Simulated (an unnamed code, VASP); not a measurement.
# SnS2: VASP beside the unnamed code, part 2 of 2

Aim: how closely do two programs agree when they are given the same cell, functional and k mesh? The cell is taken from a series of runs on this material, whose earlier steps may have relaxed, scaled, displaced or heated it; both programs get it as it stands.

VASP 6.6.1 and the unnamed code, in part a development build.

So far. Step 2 (VASP: single point, HSE06): The k-mesh is coarse for exact exchange; levels may shift by about 0.1 eV on a finer one.

**3. The unnamed code: single point, HSE06**

Level of this step: the unnamed code beside VASP: Kohn-Sham DFT, plane waves, HSE06 (unnamed code).

The unnamed code runs on its PAW soft_1 files.

The same cell, functional and mesh now go to the unnamed code, which takes its cutoff from its data sets.

Contents of input.yaml:

```yaml
crystal:
  lattice:
    - [3.6668774034, 0.0, 0.0]
    - [-1.8334387017, 3.1756089839, 0.0]
    - [0.0, 0.0, 29.1]
  atoms:
    - { symbol: Sn, position: [0.0, 0.0, 0.5] }
    - { symbol: S, position: [0.3333333333, 0.6666666667, 0.5509551659] }
    - { symbol: S, position: [0.6666666667, 0.3333333333, 0.4490448341] }
  periodic: [true, true, false]
kpoints:
  mp_grid: { grid: [6, 6, 1] }
  band_path:
    path:
      - [0.0, 0.0, 0.0]
      - [0.5, 0.0, 0.0]
      - [0.3333333333, 0.3333333333, 0.0]
      - [0.15, 0.0, 0.0]
    npoints: 1
hamiltonian:
  xc: hse06
  pseudopotentials: { kind: paw, paw: { folder: soft_1 } }
scf:
  occupations: { method: fixed }
  n_bands: 18
output:
  eigenvalues: true
```

Run with:

```sh
$ dft run input.yaml --threads 4 --pin off --max-ram 17510MiB --backend cpu --events-out ev --progress --plain --runs-dir out
```

Numbers of over 12 decimals in the logs are rounded to 6 here.

Log:

```text
Engine: dft (development build), aarch64-unknown-linux-gnu
Pseudopotentials: kind: paw
Pseudopotential: Sn, paw, valence charge 14, recommended cutoff 420 eV (normal), soft_1/Sn.paw
Pseudopotential: S, paw, valence charge 6, recommended cutoff 420 eV (normal), soft_1/S.paw
Functional definition: HSE06
  parameter a = 0.25
  parameter omega = 0.11/bohr
  exchange = pbe_x - a*pbe_x_sr(omega) + a*exact_x_sr(omega)
  correlation = pbe_c
davidson cushion auto → on  (no smearing: the cushion is to keep the highest requested band from converging to the state above it; pin scf.eigensolver.cushion to override)
Crystal: 3 atoms, lattice volume = 338.857 Å³
Basis set: ecut = 420 eV, 6577 PW (Γ)
Bands: 18, of which v1, the nominal top of the filled ones, is band 13 counted from 1 (12 counted from 0)
Symmetry: 12 space group operations
Space group: P-3m1 (ITA 164), of the structure as read, at distance tolerance 7.0e-5 Å
k-points: 7 of 36
Non-local potential: Sn, projectors of the file, l = 0: 2, l = 1: 2, l = 2: 2, l = 3: 1
Non-local potential: S, projectors of the file, l = 0: 2, l = 1: 2, l = 2: 1
PAW form: soft (Blöchl's): semilocal exchange-correlation on the pseudo side does not see the compensation charge
PAW frozen core: Sn, regenerated for the run's functional, and the local potential with it (the file was generated under x = pbe(κ = 0.804, μ = 0.219515), c = pbe(β = 0.066725))
PAW frozen core: S, regenerated for the run's functional, and the local potential with it (the file was generated under x = pbe(κ = 0.804, μ = 0.219515), c = pbe(β = 0.066725))
PAW one-centre angular grid: Sn, 590 points (default); XC on 64 Gauss nodes
PAW one-centre angular grid: S, 110 points (default); XC on 64 Gauss nodes
Initial density: superposition of atomic densities (neutral atoms: chi_scale 0, normalization atom)
Initial wavefunctions: pseudopotential atomic-orbital guess
Functional: x = pbe(κ = 0.804, μ = 0.219515), c = pbe(β = 0.066725), warm-up for x = pbe(κ = 0.804, μ = 0.219515) + 0.25 (exact − pbe) at short range (hse, ω = 0.207870 Å⁻¹), c = pbe(β = 0.066725); HSE06 as pw.x's `hse` composes it (authors' and Libxc's form: `xc: wpbeh`)
iter 1 solved again at ethr=7.17e-3 eV; its pass at ethr=1.00e-1 eV (dr2=1.86e0 eV) is discarded
SCF iter   1: F=—  HF=-7830.040169 eV  |F-HF|=—  |Δ(HF+E_count)|=         —  Δρ=1.82e-2  dr2=1.80e0  ethr=7.17e-3  ⟨swp⟩=6.0  Hψ=761  notcnv=0
preconditioner: auto → none  [insulator: Δε(μ)=2.051 eV  Ē_g=16.026 eV  n_scr=16 (ndim 8)  ℏωp=10.3 eV  f_vac=0.760]
SCF iter   2: F=—  HF=-7829.636875 eV  |F-HF|=—  |Δ(HF+E_count)|=   4.03e-1  Δρ=8.83e-3  dr2=4.46e-1  ethr=6.92e-3  ⟨swp⟩=4.0  Hψ=373  notcnv=0
SCF iter   3: F=—  HF=-7829.547558 eV  |F-HF|=—  |Δ(HF+E_count)|=   8.93e-2  Δρ=4.32e-3  dr2=6.14e-2  ethr=1.71e-3  ⟨swp⟩=4.0  Hψ=356  notcnv=0
SCF iter   4: F=—  HF=-7829.541537 eV  |F-HF|=—  |Δ(HF+E_count)|=   6.02e-3  Δρ=1.88e-3  dr2=7.14e-3  ethr=2.36e-4  ⟨swp⟩=3.3  Hψ=323  notcnv=0  defer=1
iter 5 solved again at ethr=7.96e-7 eV; its pass at ethr=2.75e-5 eV (dr2=2.07e-4 eV) is discarded
SCF iter   5: F=—  HF=-7829.542292 eV  |F-HF|=—  |Δ(HF+E_count)|=   7.54e-4  Δρ=2.40e-4  dr2=2.12e-4  ethr=7.96e-7  ⟨swp⟩=5.4  Hψ=769  notcnv=0  defer=4
SCF iter   6: F=-7829.542301 eV  HF=-7829.542297 eV  |F-HF|=4.06e-6  |Δ(HF+E_count)|=   5.45e-6  Δρ=5.72e-5  dr2=6.81e-6  ethr=7.96e-7  ⟨swp⟩=3.7  Hψ=381  notcnv=0  defer=1
SCF 1 stopped early in 6 iterations: F = -7829.542301 eV  dr2 = 6.81e-6
  greatest PAW one-centre occupation: 0.993 electrons in one spin orbital (limit 2), on the Sn atom at site 0 (counted from 0), in its partial waves of l = 2
Initial density: handed on by an earlier stage of this run
Initial wavefunctions: those handed on with the density
Functional: x = pbe(κ = 0.804, μ = 0.219515) + 0.25 (exact − pbe) at short range (hse, ω = 0.207870 Å⁻¹), c = pbe(β = 0.066725); HSE06 as pw.x's `hse` composes it (authors' and Libxc's form: `xc: wpbeh`)
Exchange kernel: α = 0.2500, screened, ω = 0.2079 Å⁻¹, Wigner–Seitz truncation, v(0) = 1046.4302 eV·Å³, q-mesh 6×6×1, nearest image of the exchange supercell L = 22.00 Å, pair-density grid 20×20×144, without the augmentation charges, whose exchange is taken in its separable form by FFT convolution over the k-point mesh (sized by the pseudopotential files, none under that of scf.exx.ecutfock_ratio: 2, 24×24×200 at the most), smooth part of the exact exchange by density-matrix convolution
Frozen-core exchange: fock
iter 1 solved again at ethr=5.37e-5 eV; its pass at ethr=1.00e-1 eV (dr2=1.40e-2 eV) is discarded
SCF iter   1: F=—  HF=-7834.748474 eV  |F-HF|=—  |Δ(HF+E_count)|=         —  Δρ=2.34e-3  dr2=1.50e-2  ethr=5.37e-5  ⟨swp⟩=8.1  Hψ=830  notcnv=0
preconditioner: auto → none  [insulator: Δε(μ)=2.371 eV  Ē_g=11.685 eV  n_scr=16 (ndim 8)  ℏωp=8.1 eV  f_vac=0.766]
[...]
eigensolver tolerance schedule: the retry pair's looser diagonalisation over-reported the residual by 0.20 of it (diagonalisation noise at 0.20 of the residual, at the tolerance the schedule requests for it); recorded, not acted on — ethr = c·dr2/N_el stays at c = 1.0e-1
SCF 2 stopped early in 4 iterations: F = -7834.743115 eV  dr2 = 5.40e-6
  greatest PAW one-centre occupation: 0.994 electrons in one spin orbital (limit 2), on the Sn atom at site 0 (counted from 0), in its partial waves of l = 2
hybrid outer 1: dexx = +7.576e-3 eV
Exchange kernel: α = 0.2500, screened, ω = 0.2079 Å⁻¹, Wigner–Seitz truncation, v(0) = 1046.4302 eV·Å³, q-mesh 6×6×1, nearest image of the exchange supercell L = 22.00 Å, pair-density grid 20×20×144, without the augmentation charges, whose exchange is taken in its separable form by FFT convolution over the k-point mesh (sized by the pseudopotential files, none under that of scf.exx.ecutfock_ratio: 2, 24×24×200 at the most), smooth part of the exact exchange by density-matrix convolution
Frozen-core exchange: fock
[...]
preconditioner: auto → none  [insulator: Δε(μ)=2.395 eV  Ē_g=11.699 eV  n_scr=16 (ndim 8)  ℏωp=8.1 eV  f_vac=0.767]
[...]
SCF iter   3: F=—  HF=-7834.751661 eV  |F-HF|=—  |Δ(HF+E_count)|=   7.05e-6  Δρ=4.80e-5  dr2=2.02e-5  ethr=1.63e-7  ⟨swp⟩=3.7  Hψ=352  notcnv=0
iter 4 solved again at ethr=1.04e-9 eV; its pass at ethr=7.77e-8 eV (dr2=2.71e-7 eV) is discarded
SCF iter   4: F=—  HF=-7834.751655 eV  |F-HF|=—  |Δ(HF+E_count)|=   5.65e-6  Δρ=8.41e-6  dr2=2.79e-7  ethr=1.04e-9  ⟨swp⟩=4.6  Hψ=760  notcnv=0
SCF iter   5: F=-7834.751655 eV  HF=-7834.751655 eV  |F-HF|=2.59e-10  |Δ(HF+E_count)|=   6.77e-8  Δρ=1.36e-6  dr2=3.90e-9  ethr=1.04e-9  ⟨swp⟩=3.0  Hψ=324  notcnv=0
SCF 3 converged in 5 iterations: F = -7834.751655 eV  dr2 = 3.90e-9
hybrid outer 2: dexx = +1.318e-4 eV
Exchange kernel: α = 0.2500, screened, ω = 0.2079 Å⁻¹, Wigner–Seitz truncation, v(0) = 1046.4302 eV·Å³, q-mesh 6×6×1, nearest image of the exchange supercell L = 22.00 Å, pair-density grid 20×20×144, without the augmentation charges, whose exchange is taken in its separable form by FFT convolution over the k-point mesh (sized by the pseudopotential files, none under that of scf.exx.ecutfock_ratio: 2, 24×24×200 at the most), smooth part of the exact exchange by density-matrix convolution
Frozen-core exchange: fock
SCF iter   1: F=—  HF=-7834.751807 eV  |F-HF|=—  |Δ(HF+E_count)|=         —  Δρ=4.51e-5  dr2=5.21e-6  ethr=1.01e-7  ⟨swp⟩=4.4  Hψ=459  notcnv=0
preconditioner: auto → none  [insulator: Δε(μ)=2.397 eV  Ē_g=11.698 eV  n_scr=16 (ndim 8)  ℏωp=8.1 eV  f_vac=0.767]
SCF iter   2: F=—  HF=-7834.751806 eV  |F-HF|=—  |Δ(HF+E_count)|=   1.70e-6  Δρ=1.95e-5  dr2=6.62e-7  ethr=2.01e-8  ⟨swp⟩=3.0  Hψ=288  notcnv=0
SCF iter   3: F=—  HF=-7834.751806 eV  |F-HF|=—  |Δ(HF+E_count)|=   1.30e-7  Δρ=5.45e-6  dr2=2.08e-7  ethr=2.55e-9  ⟨swp⟩=3.9  Hψ=365  notcnv=0
SCF iter   4: F=-7834.751805 eV  HF=-7834.751805 eV  |F-HF|=1.66e-8  |Δ(HF+E_count)|=   5.30e-8  Δρ=1.84e-6  dr2=2.09e-8  ethr=8.00e-10  ⟨swp⟩=4.0  Hψ=372  notcnv=0
SCF 4 converged in 4 iterations: F = -7834.751805 eV  dr2 = 2.09e-8
hybrid outer 3: dexx = +2.811e-6 eV, Δε = 3.04e-3 eV (about 5.20e-4 eV left of the loop's levels)
Exchange kernel: α = 0.2500, screened, ω = 0.2079 Å⁻¹, Wigner–Seitz truncation, v(0) = 1046.4302 eV·Å³, q-mesh 6×6×1, nearest image of the exchange supercell L = 22.00 Å, pair-density grid 20×20×144, without the augmentation charges, whose exchange is taken in its separable form by FFT convolution over the k-point mesh (sized by the pseudopotential files, none under that of scf.exx.ecutfock_ratio: 2, 24×24×200 at the most), smooth part of the exact exchange by density-matrix convolution
Frozen-core exchange: fock
SCF iter   1: F=—  HF=-7834.751809 eV  |F-HF|=—  |Δ(HF+E_count)|=         —  Δρ=8.02e-6  dr2=1.57e-7  ethr=3.85e-9  ⟨swp⟩=5.0  Hψ=412  notcnv=0
SCF iter   2: F=-7834.751809 eV  HF=-7834.751809 eV  |F-HF|=1.06e-8  |Δ(HF+E_count)|=   4.52e-8  Δρ=3.49e-6  dr2=2.42e-8  ethr=6.04e-10  ⟨swp⟩=3.0  Hψ=339  notcnv=0
SCF 5 converged in 2 iterations: F = -7834.751809 eV  dr2 = 2.42e-8
hybrid outer 4: dexx = +7.357e-8 eV, Δε = 7.13e-4 eV (about 1.71e-4 eV left of the loop's levels)
NSCF: frozen V_eff on 4 k-points
hybrid SCF converged: 4 outer / 15 inner (+6 warm-up), |dexx| = 7.36e-8 eV, tail = 1.42e-8 eV
Stability not checked: this state was not tested for a lower state beside it, because the functional holds exact exchange (a hybrid, or Hartree-Fock), whose exchange loop this test does not read (fock_operator; see scf.lower_state_search)
Free energy (F): -7834.751809 eV
Frozen-core exchange: fock
Harris-Foulkes:  -7834.751809 eV  (|F-HF|=1.06e-8)
Internal energy: -7834.751809 eV  (E = F + TS)
E sigma→0 (E₀):  -7834.751809 eV
Fermi energy:    -7.395310 eV
--- Per-component energies (eV) ---
  E_band       = -502.570566
  E_kinetic    = 377.057150
  E_local      = -32649.690893  (includes V_loc(G=0)·N_el)
  E_nonlocal   = 211.061256
  E_hartree    = 16095.477341
  E_xc         = -242.723171
  E_vxc        = -196.121614  (∫ρ·V_xc dr)
  E_exx        = -59.017420  (= α·E_x^exact, valence–valence)
  E_paw        = -5594.768077  (= ΣΔE_a)
  E_vpaw       = -317.803479  (= ΣTr[D̂ρ^β])
  E_aug_tail   = 0.000300  (compensation charges beyond the density's cutoff)
  E_ewald      = 14027.798543
  E_core_change = 0.053162  (= ΣΔE_core)
  E_smearing   = -0.000000  (= −TS)
  E_closure    = 0.000000  (closes the sum)
  Σ components = -7834.751809   (vs F -7834.751809, Δ=0.00e0)
--- Band table (eV; the first three rows and the last of 7) ---
  k-point 0: bands = [... 9 lower, -7.9238, -7.9238, -7.4901, -7.4901, -4.0538, -2.6147, -0.8676, -0.8676, ... 1 higher]
  k-point 1: bands = [... 9 lower, -8.6246, -8.5445, -8.2432, -7.3953, -3.5048, -1.7237, -0.7162, -0.2345, ... 1 higher]
  k-point 2: bands = [... 9 lower, -9.6312, -9.4826, -8.0292, -7.5680, -4.4466, -1.4527, -0.1907, 0.3964, ... 1 higher]
  k-point 6: bands = [... 9 lower, -11.2773, -10.8175, -8.1407, -8.1407, -3.7968, -0.1793, -0.1793, 1.4278, ... 1 higher]
  the weakly bound empty levels are not read free of the cell's end (exact_exchange)
fft plans: ranked — 6 lengths (probe disabled); 38 noted on the structural route
```

It took 88 s on 4 threads of Arm Neoverse V1, shared host; peak memory 3.8 GiB.

The column dr2 measures how far the density is from self-consistency, as an energy; F and HF (Harris–Foulkes) agree once it is small.

**4. Differences**

Known differences besides the potentials themselves: exact exchange at q = 0 is treated differently, which shows on coarse meshes; VASP keeps PBE cores, the unnamed code makes them for the functional; fixed occupations in the unnamed code, narrow Gaussian smearing in VASP; the unnamed code cuts the interaction across the vacuum, VASP repeats the sheet with a dipole correction (LDIPOL); the cutoff is 420 eV in the unnamed code and 400 eV in VASP; VASP takes a coarser grid for exact exchange (PRECFOCK = Fast). Total energies have different zeros and are not compared.

Both answers:

```csv
quantity,unnamed code,VASP,difference
gap on the k mesh (eV),2.397,2.393,+0.004
```

A gap on the mesh is an upper bound, since the band edges may lie between its points. Where the cell holds vacuum, a pressure given here is an average over it and none of the material.

**5. What came out**

```yaml
difference_in_gap_on_the_k_mesh_single_point_hse06: 0.0040 eV
```

The difference in gap on the k mesh is 0.0040 eV (single point, HSE06), within the 0.08 eV picked in this series as the mark of a large difference. Such differences can come from data sets, numerical settings and the points named under the comparisons, not from the functional's error against experiment.

[Lines on the potential files, build, host, timing and source positions are cut from VASP's logs without a mark.]

[Logs are printed without paths, hosts, clocks, repeated set-up lines and the standing remarks that a program may print on its own settings, such as how far it seeks lower states.]

[Hosts, paths, dates, database ids (printed as entryN), source tags and the programs' standing remarks are cut or masked in the printed files.]

[VASP runs that did not converge can be left out without a line of their own.]
